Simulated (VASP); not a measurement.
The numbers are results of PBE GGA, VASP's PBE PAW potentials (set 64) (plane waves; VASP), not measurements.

Input for VASP

**INCAR**
```
ALGO  =  Normal
PREC  =  Accurate
LORBIT  =  11
EDIFF  =  1E-7
LASPH  =  .True.
NELM  =  100
LMAXMIX  =  6
SIGMA  =  0.05   # width (eV)
SYSTEM  =  WS
LCHARG  =  .False.
ISMEAR  =  0   # Gaussian
ENCUT  =  400
LREAL  =  .False.
ICHARG  =  11   # fixed density
GGA  =  PE   # PBE
LWAVE  =  .False.
```

**KPOINTS**
```
k-points along high-symmetry lines
10
Line-mode
Reciprocal
  0.000000   0.000000   0.000000 ! GAMMA
  0.500000  -0.000000   0.000000 ! M

  0.500000  -0.000000   0.000000 ! M
  0.333333   0.333333   0.000000 ! K

  0.333333   0.333333   0.000000 ! K
  0.000000   0.000000   0.000000 ! GAMMA

  0.000000   0.000000   0.000000 ! GAMMA
  0.000000   0.000000   0.500000 ! A

  0.000000   0.000000   0.500000 ! A
  0.500000  -0.000000   0.500000 ! L

  0.500000  -0.000000   0.500000 ! L
  0.333333   0.333333   0.500000 ! H

  0.333333   0.333333   0.500000 ! H
  0.000000   0.000000   0.500000 ! A

  0.500000  -0.000000   0.500000 ! L
  0.500000  -0.000000   0.000000 ! M

  0.333333   0.333333   0.500000 ! H
  0.333333   0.333333   0.000000 ! K
```

POSCAR:
```
WS
1
    3.0210171318     0.0000000000     0.0000000000
   -1.5105085659     2.6162775755     0.0000000000
    0.0000000000     0.0000000000     8.1770906009
W S
2 2
Direct
  0.3333330000   0.6666670000   0.0353239858
  0.6666670000   0.3333330000   0.5353239858
  0.3333330000   0.6666670000   0.3396760142
  0.6666670000   0.3333330000   0.8396760142
```

POTCAR, in this order: W_sv S (PBE.64 set). Program: vasp_std. Read from the step before: CHGCAR.

Output of the run:

File OUTCAR:
```
 ion  position               nearest neighbor table
   1  0.333  0.667  0.035-   4 2.37   4 2.37   4 2.37   3 2.49
   2  0.667  0.333  0.535-   3 2.37   3 2.37   3 2.37   4 2.49
   3  0.333  0.667  0.340-   2 2.37   2 2.37   2 2.37   1 2.49
   4  0.667  0.333  0.840-   1 2.37   1 2.37   1 2.37   2 2.49
  LATTYP: Found a hexagonal cell.
 ALAT       =     3.0210171318
 C/A-ratio  =     2.7067342700
 Subroutine PRICEL returns:
 Original cell was already a primitive cell.
 Subroutine GETGRP returns: Found 12 space group operations
The static configuration has the point symmetry C_3v.
 The point group associated with its full space group is C_6v.
The dynamic configuration has the point symmetry C_3v.
 Subroutine INISYM returns: Found 12 space group operations
   k-points           NKPTS =     90   k-points in BZ     NKDIM =     90   number of bands    NBANDS=     24
   number of dos      NEDOS =    301   number of ions     NIONS =      4
   total plane-waves  NPLWV =  21600
   dimension x,y,z NGX =    20 NGY =   20 NGZ =   54
   dimension x,y,z NGXF=    40 NGYF=   40 NGZF=  108
   ions per type =               2   2
   PREC   = accura    normal or accurate (medium, high low for compatibility)
   ISTART =      0    job   : 0-new  1-cont  2-samecut
   ICHARG =     11    charge: 1-file 2-atom 10-const
   ISPIN  =      1    spin polarized calculation?
...
```

### OSZICAR
```
       N       E                     dE             d eps       ncg     rms          rms(c)
DAV:   1     0.377600614691E+03    0.37760E+03   -0.20949E+04  4600   0.149E+03
DAV:   2    -0.150818181146E+02   -0.39268E+03   -0.38814E+03  4904   0.454E+02
DAV:   3    -0.334111887010E+02   -0.18329E+02   -0.18083E+02  5712   0.912E+01
DAV:   4    -0.337253681030E+02   -0.31418E+00   -0.31339E+00  5168   0.129E+01
DAV:   5    -0.337326881686E+02   -0.73201E-02   -0.73161E-02  5840   0.178E+00
DAV:   6    -0.337328538595E+02   -0.16569E-03   -0.16568E-03  5224   0.285E-01
DAV:   7    -0.337328594253E+02   -0.55658E-05   -0.55651E-05  5848   0.508E-02
DAV:   8    -0.337328596607E+02   -0.23541E-06   -0.23592E-06  4816   0.102E-02
DAV:   9    -0.337328596711E+02   -0.10441E-07   -0.11490E-07  4256   0.218E-03
   1 F= -.33732860E+02 E0= -.33730282E+02  d E =-.515526E-02
```

OUTCAR:
```
 val. band max:        9.6243882218   @ k =   0.1667   0.0000   0.0000

 cond. band min:       9.6510865329   @ k =   0.0370   0.0370   0.5000



 k-point     1 :       0.0000    0.0000    0.0000
  band No.  band energies     occupation
      1     -64.8095      2.00000
      2     -64.8094      2.00000
      3     -29.1892      2.00000
      4     -29.1669      2.00000
      5     -28.7266      2.00000
      6     -28.7266      2.00000
      7     -28.7261      2.00000
      8     -28.7261      2.00000
      9      -6.7350      2.00000
     10      -5.9293      2.00000
     11       0.8344      2.00000
     12       2.5762      2.00000
     13       6.5158      2.00000
     14       6.6317      2.00000
     15       6.6317      2.00000
     16       6.7135      2.00000
     17       6.9501      2.00000
     18       6.9501      2.00000
     19       9.3854      2.00000
     20       9.3854      2.00000
     21      10.1153      0.00000
     22      10.1153      0.00000
     23      11.4648      0.00000
     24      11.4648      0.00000

 k-point     2 :       0.0556    0.0000    0.0000
  band No.  band energies     occupation
      1     -64.8085      2.00000
      2     -64.8084      2.00000
      3     -29.1865      2.00000
      4     -29.1645      2.00000
      5     -28.7427      2.00000
      6     -28.7423      2.00000
      7     -28.7303      2.00000
      8     -28.7298      2.00000
      9      -6.6842      2.00000
     10      -5.8897      2.00000
     11       0.9126      2.00000
     12       2.6303      2.00000
     13       6.1912      2.00000
     14       6.4853      2.00000
     15       6.6268      2.00000
     16       6.8174      2.00000
     17       6.9648      2.00000
     18       7.0364      2.00000
     19       9.2591      2.00000
     20       9.3833      2.00000
     21       9.9862      0.00000
     22      10.0975      0.00000
     23      11.3175      0.00000
     24      11.5054      0.00000

...
```

WS comes out as a metal here, with no gap: the lines "val. band max" and "cond. band min" in OUTCAR aren't the edges of a band gap. The density is held fixed in this step, so its total energy and stress have no physical meaning. Unless said otherwise, spin-orbit coupling is left out, though it shifts the bands of the heavy elements here.

The structure was generated: WS was put into the wurtzite type (P6_3mc), which need not be its known phase. It was relaxed first, which changed the volume by -45 %.
